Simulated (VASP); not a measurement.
VASP input:

### INCAR
```
SYSTEM = CuI
PREC = Accurate; ENCUT = 480; LREAL = .FALSE.
LASPH = .TRUE.
EDIFF = 1E-7; NELM = 100; ALGO = Normal
LMAXMIX = 4
ISMEAR = 0; SIGMA = 0.05
GGA = PS
ISIF = 2
LWAVE = .FALSE.; LCHARG = .FALSE.
```

KPOINTS:
```
K-points
0
gamma
 6 6 4
0 0 0
```

### POSCAR
```
CuI
4.1833450
  1.0000000336   0.0000000000   0.0000000000
 -0.5000000168   0.8660254315   0.0000000000
  0.0000000000   0.0000000000   1.6489172593
Cu I
2 2
Cart
  0.5000005168   0.2886748552   1.4398662770
 -0.0000005000   0.5773505764   0.6154076473
  0.5000005168   0.2886748552   0.8273949546
 -0.0000005000   0.5893027343   0.0029363249
```

POTCAR, in this order: Cu I (PBE.64 set). Program: vasp_std.

Write an equivalent input for Quantum ESPRESSO's pw.x.

One equivalent input (not run):
```
&CONTROL
  calculation = 'scf'
  pseudo_dir = './pseudo'
  outdir = './out'
  tprnfor = .true.
  tstress = .true.
/
&SYSTEM
  ibrav = 0
  nat = 4
  ntyp = 2
  ecutwfc = 92
  occupations = 'smearing'
  smearing = 'gaussian'
  degauss = 0.003675
  input_dft = 'pbesol'
/
&ELECTRONS
  conv_thr = 7.3e-09
  electron_maxstep = 100
/
ATOMIC_SPECIES
  Cu 63.546 Cu.upf
  I 126.904 I.upf
CELL_PARAMETERS angstrom
     4.1833451    0.0000000   -0.0000000
    -2.0916726    3.6228832   -0.0000000
     0.0000000    0.0000000    6.8979898
ATOMIC_POSITIONS crystal
  Cu   0.6666670  0.3333330  0.8732192
  Cu   0.3333330  0.6666670  0.3732192
  I    0.6666670  0.3333330  0.5017808
  I    0.3402336  0.6804682  0.0017808
K_POINTS automatic
  6 6 4 0 0 0
```
Limits of the translation: the potentials are each code's own (VASP's PAW set, PseudoDojo norm-conserving files in pw.x), so ENCUT and ecutwfc are chosen apart and not converted; conv_thr bounds pw.x's estimated SCF error, while EDIFF bounds the energy change between steps.

The structure comes from a computed database's CuI entry (P6_3mc); how it stands against other phases isn't given here. This cell was strained or had an atom moved on purpose.
